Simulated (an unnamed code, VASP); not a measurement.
# ZrSi: VASP beside the unnamed code, part 2 of 3

Aim: how closely do two programs agree when they are given the same cell, functional and k mesh? The cell is generated by rule, not measured, and may not be a known phase. The cell is taken from a series of runs on this material, whose earlier steps may have relaxed, scaled, displaced or heated it; both programs get it as it stands.

VASP 6.6.1 and the unnamed code.

So far: Set-up; VASP: relaxation of cell and atoms, PBEsol, pair 1.

### 3. The unnamed code: relaxation of cell and atoms, PBEsol, pair 1

Level of this step: the unnamed code beside VASP: Kohn-Sham DFT, plane waves, PBEsol (unnamed code).

The unnamed code runs on its default PAW (the set named soft_2) files.

The same cell, functional, mesh and smearing now go to the unnamed code, which takes its cutoff from its data sets.

File input.yaml:

```yaml
crystal:
  lattice:
    - [4.5852914072, -3.1111e-06, 0.0]
    - [-2.2926430093, 3.9709803979, 0.0]
    - [0.0, 0.0, 5.2455271269]
  atoms:
    - { symbol: Zr, position: [0.3333333333, 0.6666666667, 0.25] }
    - { symbol: Zr, position: [0.6666666667, 0.3333333333, 0.75] }
    - { symbol: Si, position: [0.6666666667, 0.3333333333, 0.25] }
    - { symbol: Si, position: [0.3333333333, 0.6666666667, 0.75] }
kpoints:
  mp_grid: { grid: [12, 12, 6] }
hamiltonian:
  xc: pbesol
scf:
  occupations: { method: methfessel_paxton, width: 0.15 }
output:
  forces: true
  stress: true
  eigenvalues: true
relax:
  adjacent_minimum: "off"
  f_tol: 0.001
  max_steps: 60
  cell: { stress_tol: 0.01 }
```

On the command line:

```bash
$ dft run input.yaml --threads 4 --pin off --max-ram 7168MiB --backend cpu --events-out ev --progress --plain --runs-dir out
```

Numbers of over 12 decimals in the logs are rounded to 6 here.

The log of the run:

```text
Engine: dft, x86_64-unknown-linux-gnu
Pseudopotentials: kind: paw
Pseudopotential: Zr, paw, valence charge 12, recommended cutoff 420 eV (normal), Zr.paw
Pseudopotential: Si, paw, valence charge 4, recommended cutoff 420 eV (normal), Si.paw
Functional definition: PBEsol
  exchange = pbesol_x
  correlation = pbesol_c
Crystal: 4 atoms, lattice volume = 95.511 Å³
Basis set: ecut = 420 eV, 1871 PW (Γ), exchange–correlation on 64×64×72 points (8 copies of the dense FFT grid, shifted against one another)
Bands: 20, of which v1, the nominal top of the filled ones, is band 16 counted from 1 (15 counted from 0)
Symmetry: 24 space group operations
Space group: P63/mmc (ITA 194), of the structure as read, at distance tolerance 4.6e-5 Å
k-points: 76 of 864
Non-local potential: Zr, projectors of the file, l = 0: 3, l = 1: 2, l = 2: 2, l = 3: 2
Non-local potential: Si, projectors of the file, l = 0: 2, l = 1: 2, l = 2: 2
PAW form: soft (Blöchl's): semilocal exchange-correlation on the pseudo side does not see the compensation charge
PAW frozen core: Zr, regenerated for the run's functional, and the local potential with it (the file was generated under x = pbe(κ = 0.804, μ = 0.219515), c = pbe(β = 0.066725))
PAW frozen core: Si, regenerated for the run's functional, and the local potential with it (the file was generated under x = pbe(κ = 0.804, μ = 0.219515), c = pbe(β = 0.066725))
PAW one-centre angular grid: Zr, 590 points (default); XC on 64 Gauss nodes
PAW one-centre angular grid: Si, 110 points (default); XC on 64 Gauss nodes
Initial density: superposition of atomic densities (neutral atoms: chi_scale 0, normalization atom), corrected by the library's trained network
Initial wavefunctions: pseudopotential atomic-orbital guess
Functional: x = pbesol(κ = 0.804, μ = 0.123457), c = pbesol(β = 0.046)
SCF iter   1: F=—  HF=-9501.235613 eV  |F-HF|=—  |Δ(HF+E_count)|=         —  Δρ=4.24e-3  dr2=2.04e-2  ethr=1.77e-3  ⟨swp⟩=5.1  Hψ=7235  notcnv=0
preconditioner: auto → Kerker (q_TF=auto, 2.274 Å⁻¹)  [metal: Δε(μ)=0.021 eV  Ē_g=4.658 eV  σ=0.150 eV  W_gap=0.12  n_scr=20 (ndim 8)  ℏωp=15.2 eV  f_vac=0.000  D(μ)=0.64/eV (n_scr^D=0)]
SCF iter   2: F=—  HF=-9501.231119 eV  |F-HF|=—  |Δ(HF+E_count)|=   4.49e-3  S|Δr|=    0.00e0  Δρ=2.52e-3  dr2=8.11e-3  ethr=6.37e-5  ⟨swp⟩=1.0  Hψ=2128  notcnv=0
SCF iter   3: F=—  HF=-9501.228808 eV  |F-HF|=—  |Δ(HF+E_count)|=   2.31e-3  S|Δr|=    0.00e0  Δρ=4.03e-4  dr2=2.89e-4  ethr=2.53e-5  ⟨swp⟩=2.0  Hψ=2108  notcnv=0
SCF iter   4: F=—  HF=-9501.228827 eV  |F-HF|=—  |Δ(HF+E_count)|=   1.93e-5  S|Δr|=    0.00e0  Δρ=1.66e-4  dr2=5.98e-5  ethr=9.02e-7  ⟨swp⟩=2.6  Hψ=2537  notcnv=0
SCF iter   5: F=—  HF=-9501.228863 eV  |F-HF|=—  |Δ(HF+E_count)|=   3.59e-5  S|Δr|=    0.00e0  Δρ=5.21e-5  dr2=4.39e-6  ethr=1.87e-7  ⟨swp⟩=2.0  Hψ=2111  notcnv=0
SCF iter   6: F=—  HF=-9501.228864 eV  |F-HF|=—  |Δ(HF+E_count)|=   8.65e-7  S|Δr|=    0.00e0  Δρ=1.13e-5  dr2=1.38e-7  ethr=1.37e-8  ⟨swp⟩=2.0  Hψ=2008  notcnv=0
SCF iter   7: F=-9501.228864 eV  HF=-9501.228864 eV  |F-HF|=1.22e-9  |Δ(HF+E_count)|=   3.99e-8  S|Δr|=    0.00e0  Δρ=3.79e-6  dr2=1.07e-8  ethr=3.13e-10  ⟨swp⟩=4.7  Hψ=5649  notcnv=0
SCF 1 converged in 7 iterations: F = -9501.228864 eV  dr2 = 1.07e-8
  greatest PAW one-centre occupation: 0.996 electrons in one spin orbital (limit 2), on the Zr atom at site 1 (counted from 0), in its partial waves of l = 0
relax step   1: F+E_penalty+E_count = -9501.22886429 eV  Δ(F+E_penalty+E_count) = +0.000e0 eV  max|allowed force component| = 3.701e-17 eV/Å  Δτ_max = 0.0000 Å  P = +0.016 GPa  Ω = 95.511 Å³  (7 SCF iters, dr2 threshold 1.00e-7 eV, accepted)
[...]
relax step   2: F+E_penalty+E_count = -9501.22886178 eV  Δ(F+E_penalty+E_count) = +2.506e-6 eV  max|allowed force component| = 7.864e-17 eV/Å  Δτ_max = 0.0000 Å  P = -0.011 GPa  Ω = 95.546 Å³  energy of the carried Pulay correction = -4.270e-6 eV  (5 SCF iters, dr2 threshold 2.16e-9 eV, accepted)
[...]
relax step   3: F+E_penalty+E_count = -9501.22886431 eV  Δ(F+E_penalty+E_count) = -2.526e-6 eV  max|allowed force component| = 1.295e-16 eV/Å  Δτ_max = 0.0000 Å  P = +0.000 GPa  Ω = 95.532 Å³  energy of the carried Pulay correction = -2.562e-6 eV  (4 SCF iters, dr2 threshold 7.56e-10 eV, accepted)
[...]
relax step   4: F+E_penalty+E_count = -9501.22886673 eV  Δ(F+E_penalty+E_count) = -2.422e-6 eV  max|allowed force component| = 9.281e-17 eV/Å  Δτ_max = 0.0000 Å  P = +0.000 GPa  Ω = 95.532 Å³  stress off target by 1.18e-4 GPa  SCF on the basis re-selected at this cell (its energy is not comparable with the rows above)  (7 SCF iters)
basis re-selected at this cell: Δ(F+E_penalty+E_count) = -2.422e-6 eV, ΔP = +0.000 GPa vs the last step (what re-selecting the basis moved, of the pressure what is left beyond the Pulay correction that the steps carried, after the strain that the cell walked since its last selection, with what the two solves' SCF thresholds leave and, on support functions, any second-order correction that the steps lacked; it is no m [...]
SCF converged after 7 iterations
Stability not checked: this state was not tested for a lower state beside it, because cold or Methfessel-Paxton smearing, or corrected tetrahedra, fill the levels in a way that the test cannot read (fill_not_monotonic; see scf.lower_state_search)
Free energy (F): -9501.228867 eV
Harris-Foulkes:  -9501.228867 eV  (|F-HF|=0.00e0)
Internal energy: -9501.229379 eV  (E = F + TS)
E sigma→0 (E₀):  -9501.228995 eV
Entropy (-TS):   0.000512 eV (0.128 meV/atom)
Fermi energy:    8.259871 eV
--- Per-component energies (eV) ---
  E_band       = -291.543469
  E_kinetic    = 745.316704
  E_local      = -1837.989164  (includes V_loc(G=0)·N_el)
  E_nonlocal   = 217.207764
  E_hartree    = 612.821448
  E_xc         = -429.973001
  E_vxc        = -473.770011  (∫ρ·V_xc dr)
  E_paw        = -6798.071134  (= ΣΔE_a)
  E_vpaw       = -167.951709  (= ΣTr[D̂ρ^β])
  E_aug_tail   = 0.000057  (compensation charges beyond the density's cutoff)
  E_ewald      = -2010.936615
  E_core_change = 0.394562  (= ΣΔE_core)
  E_smearing   = 0.000512  (= −TS)
  E_closure    = 0.000000  (closes the sum)
  Σ components = -9501.228867   (vs F -9501.228867, Δ=0.00e0)
--- Forces (eV/Å), atoms counted from 1 ---
  atom   1  Zr    -0.00000000    -0.00000000    -0.00000000
  atom   2  Zr     0.00000000     0.00000000     0.00000000
  atom   3  Si    -0.00000000     0.00000000    -0.00000000
  atom   4  Si     0.00000000    -0.00000000     0.00000000
  max |Σ_I F_I| component: 1.39e-17 eV/Å
--- Stress (GPa, compression-positive) ---
        0.000118       0.000000      -0.000000
        0.000000       0.000118       0.000000
       -0.000000       0.000000       0.000105
  P = ⅓ Tr σ = 0.0001 GPa (0.001 kbar)
--- Band table (eV; the first three rows and the last of 76) ---
  k-point 0: bands = [... 12 lower, 6.9252, 6.9252, 6.9757, 8.5666, 8.5666, 9.4244, 11.0749, 11.0749]
  k-point 1: bands = [... 12 lower, 6.6428, 6.7407, 6.7407, 8.7091, 8.9770, 8.9770, 11.2519, 11.2519]
  k-point 2: bands = [... 12 lower, 6.4818, 6.4923, 6.4923, 7.4001, 9.8587, 9.8587, 11.3930, 11.3930]
  k-point 75: bands = [... 12 lower, 6.5986, 6.5986, 7.4511, 7.4511, 9.0019, 9.0019, 11.1957, 11.1957]
--- Relaxed structure (3 steps of the walk, 3 accepted, 1 SCFs on fresh bases) ---
  F+E_penalty+E_count = -9501.22886673 eV   max|allowed force component| = 9.281e-17 eV/Å   (the final SCF, on the basis selected at the relaxed cell)
  cell:  # Å, volume = 95.5320 Å³
    - [4.585915, -3.1115279266880894e-6, 0.0]
    - [-2.292955, 3.971520, 0.0]
    - [0.0, 0.0, 5.245250]
  atoms:
    - { symbol: Zr, position: [0.333333, 0.666667, 0.250000] }
    - { symbol: Zr, position: [0.666667, 0.333333, 0.750000] }
    - { symbol: Si, position: [0.666667, 0.333333, 0.250000] }
    - { symbol: Si, position: [0.333333, 0.666667, 0.750000] }
```

Wall time 5 s (4 threads of AMD EPYC 9R14 (Zen 4), shared host); peak memory 0.56 GiB.

The column dr2 measures how far the density is from self-consistency, as an energy; F and HF (Harris–Foulkes) agree once it is small.

### 4. Comparison

Known differences besides the potentials themselves: the cutoff is 420 eV in the unnamed code and 500 eV in VASP; the unnamed code makes its cores anew for this functional, VASP keeps those of its PBE data sets; the unnamed code adds a Pulay correction to the stress that steers its cell, VASP none. Total energies have different zeros and are not compared.

Compared:

```csv
quantity,unnamed code,VASP,difference
volume (Å³),95.53,95.66,-0.13 %
"edge a after relaxation, in the typed setting (Å)",4.586,4.588,-0.03 %
"edge c after relaxation, in the typed setting (Å)",5.245,5.249,-0.07 %
```

### 5. The unnamed code: relaxation of cell and atoms, PBEsol, pair 2

The relaxed volume is the usual yardstick between codes: in a stiff, nearly cubic crystal its relative difference is about their pressure difference at one cell divided by the bulk modulus.

The cell is taken from a series of runs on this material, whose earlier steps may have relaxed, scaled, displaced or heated it; both programs get it as it stands.

File input.yaml:

```yaml
crystal:
  lattice:
    - [4.25461, 0.0, 0.0]
    - [-2.1273, 3.6846, 0.0]
    - [0.0, 0.0, 6.141]
  atoms:
    - { symbol: Zr, position: [0.333333, 0.666667, 0.25] }
    - { symbol: Zr, position: [0.666667, 0.333333, 0.75] }
    - { symbol: Si, position: [0.666667, 0.333333, 0.25] }
    - { symbol: Si, position: [0.333333, 0.666667, 0.75] }
kpoints:
  mp_grid: { grid: [12, 12, 6] }
hamiltonian:
  xc: pbesol
scf:
  occupations: { method: gaussian, width: 0.1 }
output:
  forces: true
  stress: true
  eigenvalues: true
  write_density: true
  write_potential: true
  elf: true
  volumetric_format: npy
relax:
  adjacent_minimum: "off"
  f_tol: 0.005
  max_steps: 80
  cell: { stress_tol: 0.05 }
```

The log of the run:

```text
[...]
--- Relaxed structure (6 steps of the walk, 6 accepted, 1 SCFs on fresh bases) ---
[...]
cell:  # Å, volume = 95.5111 Å³
    - [4.585291, -3.111118706079345e-6, 0.0]
    - [-2.292643, 3.970980, 0.0]
    - [0.0, 0.0, 5.245527]
  atoms:
    - { symbol: Zr, position: [0.333333, 0.666667, 0.250000] }
    - { symbol: Zr, position: [0.666667, 0.333333, 0.750000] }
    - { symbol: Si, position: [0.666667, 0.333333, 0.250000] }
    - { symbol: Si, position: [0.333333, 0.666667, 0.750000] }
[key lines of the parts left out:]
SCF converged after 5 iterations
Free energy (F): -9501.230740 eV
Fermi energy:    8.263602 eV
P = ⅓ Tr σ = 0.0226 GPa (0.226 kbar)
```

Elapsed: 9.4 s, on 4 threads of AMD EPYC 9R14 (Zen 4), shared host; peak memory 0.56 GiB.

### 6. VASP: relaxation of cell and atoms, PBEsol, pair 2

The same cell, functional, mesh and smearing now go to VASP, with its own data sets.

File INCAR:

```
SYSTEM = ZrSi
PREC = Accurate
ENCUT = 500
EDIFF = 1E-07
NELM = 120
ISMEAR = 0
SIGMA = 0.1
LREAL = .FALSE.
ALGO = Normal
GGA = PS
NBANDS = 22
LASPH = .TRUE.
LORBIT = 11
LWAVE = .FALSE.
LCHARG = .FALSE.
ISIF = 3
IBRION = 2
NSW = 80
EDIFFG = -0.005
GGA_COMPAT = .FALSE.
NELMIN = 4
KPAR = 2
```

File POSCAR:

```
ZrSi
1.0
    4.2546100000     -0.0000030000      0.0000000000
   -2.1273020000      3.6846020000      0.0000000000
    0.0000000000      0.0000000000      6.1410000000
Zr Si
2 2
Direct
    0.3333332881      0.6666665762      0.2500000000
    0.6666667119      0.3333334238      0.7500000000
    0.6666667119      0.3333334238      0.2500000000
    0.3333332881      0.6666665762      0.7500000000
```

File KPOINTS:

```
Automatic mesh
0
Gamma
12 12 6
0 0 0
```

Potentials, in the order of the species: Zr_sv and Si (PBE family, release 64).

On the command line:

```bash
$ mpirun -np 2 vasp_std
```

The log of the run:

```text
[banner, memory and clock lines left out]
running    2 mpi-ranks, on    1 nodes
[...]
[... a notice as in an earlier step ...]

 LDA part: xc-table for (Slater+PW92), standard interpolation
 POSCAR, INCAR and KPOINTS ok, starting setup
[...]
entering main loop
       N       E                     dE             d eps       ncg     rms          rms(c)
DAV:   1     0.244727707055E+03    0.24473E+03   -0.15450E+04  3352   0.130E+03
DAV:   2    -0.105746806050E+02   -0.25530E+03   -0.24581E+03  3970   0.351E+02
DAV:   3    -0.300395051537E+02   -0.19465E+02   -0.19070E+02  6156   0.722E+01
DAV:   4    -0.310785902433E+02   -0.10391E+01   -0.10361E+01  4530   0.167E+01
[...]
DAV:  13    -0.284863970095E+02   -0.11449E-06   -0.45305E-07  3722   0.460E-03    0.135E-03
DAV:  14    -0.284863969063E+02    0.10324E-06   -0.61132E-08  2788   0.197E-03    0.328E-04
DAV:  15    -0.284863968963E+02    0.10000E-07   -0.23868E-08  2602   0.991E-04
   1 F= -.28486397E+02 E0= -.28485007E+02  d E =-.284864E+02
[... from here on, the cycles between the ionic steps are left out ...]
   2 F= -.30315556E+02 E0= -.30313403E+02  d E =-.182916E+01
   4 F= -.30450308E+02 E0= -.30448518E+02  d E =0.657947E-01
   5 F= -.30611534E+02 E0= -.30609636E+02  d E =-.954306E-01
   6 F= -.30611594E+02 E0= -.30609699E+02  d E =-.954904E-01
   7 F= -.30626181E+02 E0= -.30624364E+02  d E =-.145876E-01
   8 F= -.30627860E+02 E0= -.30626023E+02  d E =-.162661E-01
   9 F= -.30627853E+02 E0= -.30626015E+02  d E =-.162599E-01
  10 F= -.30627857E+02 E0= -.30626021E+02  d E =-.357650E-05
  11 F= -.30627859E+02 E0= -.30626022E+02  d E =-.565224E-05
  12 F= -.30627865E+02 E0= -.30626029E+02  d E =-.561358E-05
 trial-energy change:   -0.000006  1 .order   -0.000005   -0.000013    0.000002
 step:   0.6295(harm=  0.6295)  dis= 0.00000  next Energy=   -30.627865 (dE=-0.559E-05)
 reached required accuracy - stopping structural energy minimisation
```

OUTCAR, selected parts (step 6):

```text
  Total        0.0036603      0.0036603     -0.0052009      0.0000000      0.0000000      0.0000000
  in kB        0.0612930      0.0612930     -0.0870915      0.0000000      0.0000000      0.0000000
  external PRESSURE =       0.0118315 kB  Pullay stress =       0.0000000 kB

 POSITION                                       TOTAL-FORCE (eV/Angst)
 -----------------------------------------------------------------------------------
      0.00000      2.64889      1.31213         0.000000      0.000000      0.000000
      2.29401      1.32445      3.93638        -0.000000     -0.000000      0.000000
      2.29401      1.32445      1.31213        -0.000000     -0.000000      0.000000
      0.00000      2.64889      3.93638        -0.000000     -0.000000      0.000000
 -----------------------------------------------------------------------------------
    total drift:                               -0.000092     -0.000134      0.000023

  FREE ENERGIE OF THE ION-ELECTRON SYSTEM (eV)
  ---------------------------------------------------
  free  energy   TOTEN  =       -30.6278647083 eV

  energy  without entropy=      -30.6241931154  energy(sigma->0) =      -30.62602891

[... 2 parts as in an earlier step ...]

[... 2 further parts left out ...]
[key lines of the parts left out:]
E-fermi :   5.6543
```

### 7. Differences

The two programs side by side:

```csv
quantity,unnamed code,VASP,difference
volume (Å³),95.51,95.68,-0.18 %
"edge a after relaxation, in the typed setting (Å)",4.585,4.588,-0.06 %
"edge c after relaxation, in the typed setting (Å)",5.245,5.248,-0.06 %
```

(Part 2 of 3 ends here.)

[Lines on the potential files, build, host, timing and source positions are cut from VASP's logs without a mark.]

[Logs are printed without paths, hosts, clocks, repeated set-up lines and the standing remarks that a program may print on its own settings, such as how far it seeks lower states.]

[Hosts, paths, dates, database ids (printed as entryN), source tags and the programs' standing remarks are cut or masked in the printed files.]

[VASP runs that did not converge can be left out without a line of their own.]
